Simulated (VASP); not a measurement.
Input of a VASP 6.6.1 run:

File INCAR:

```
ALGO = Fast
EDIFF = 1E-7
EDIFFG = -0.03
ENCUT = 400
GGA = PE
IBRION = 2
ISIF = 2
ISMEAR = 0
ISYM = 0
IVDW = 12
LASPH = True
LCHARG = False
LREAL = False
LWAVE = False
NELM = 80
NSW = 120
PREC = Accurate
SIGMA = 0.01
```

File KPOINTS:

```
k-points
0
Gamma
  1 1 1
```

The input POSCAR:

```
H3C3Cl
1.0
   14.5438257926      0.0000000000      0.0000000000
    0.0000000000     15.0438257926      0.0000000000
    0.0000000000      0.0000000000     15.5438257926
C Cl H
3 1 3
Selective dynamics
Direct
    0.5747489788      0.4197757299      0.5307713943  F F F
    0.5179125635      0.4734946169      0.5107630364  T T T
    0.4525884745      0.5405748450      0.4859251127  T T T
    0.5117268698      0.6403742677      0.4528532701  T T T
    0.6232167316      0.3715712486      0.5486746165  T T T
    0.4083657238      0.5588102153      0.5398024885  T T T
    0.4114406579      0.5186644350      0.4312100815  T T T
```

Potentials or basis: VASP PAW PBE potentials, release 64 (C, Cl, H).

Launch:

```sh
$ cat potpaw_PBE.64/C/POTCAR potpaw_PBE.64/Cl/POTCAR potpaw_PBE.64/H/POTCAR > POTCAR
$ mpirun -np 4 vasp_gam > vasp.out
```

**Question.** Estimate the gap between the frontier levels.

**Answer.** 5.22 eV.

**Question.** Estimate the energy gained by relaxing.

**Answer.** 4.0 meV/atom.

Step by step:
```tsv
step	energy change (eV)	largest force (eV/Å)	pressure (GPa)
1	0.0000	1.0386	0.03
2	0.1311	5.8590	-0.05
3	-0.0104	0.4964	0.01
4	-0.0103	1.5676	-0.02
5	-0.0169	0.6759	-0.01
6	-0.0194	0.4101	-0.02
7	-0.0205	0.2685	-0.03
8	-0.0216	0.2183	-0.03
9	-0.0227	0.3197	-0.03
10	-0.0237	0.1473	-0.03
11	-0.0239	0.1407	-0.04
12	-0.0244	0.1320	-0.04
13	-0.0255	0.1061	-0.03
14	-0.0249	0.1706	-0.02
15	-0.0257	0.0895	-0.03
16	-0.0259	0.0875	-0.03
17	-0.0259	0.1242	-0.03
18	-0.0260	0.0682	-0.03
19	-0.0261	0.1511	-0.03
20	-0.0262	0.1010	-0.03
21	-0.0263	0.0839	-0.03
22	-0.0267	0.0692	-0.03
23	-0.0270	0.0940	-0.03
24	-0.0272	0.0566	-0.03
25	-0.0273	0.0706	-0.03
26	-0.0275	0.0949	-0.03
27	-0.0275	0.1091	-0.03
28	-0.0277	0.0636	-0.03
29	-0.0278	0.0961	-0.03
30	-0.0279	0.0734	-0.03
31	-0.0280	0.0403	-0.03
32	-0.0280	0.0280	-0.03
```

Caveat: the cutoff is under 1.25 times the usual one of these potentials, so pressure, stress and relaxed cells hold a basis-set (Pulay) error; the standard files for N, O and F lose accuracy on very short bonds.

The PBE+D3(BJ) relaxation behind this (7 atoms in its input) needed 14 min of wall time on 4 MPI ranks of Intel Xeon 6975P-C (Granite Rapids). The host was shared with other jobs, which can slow a run.
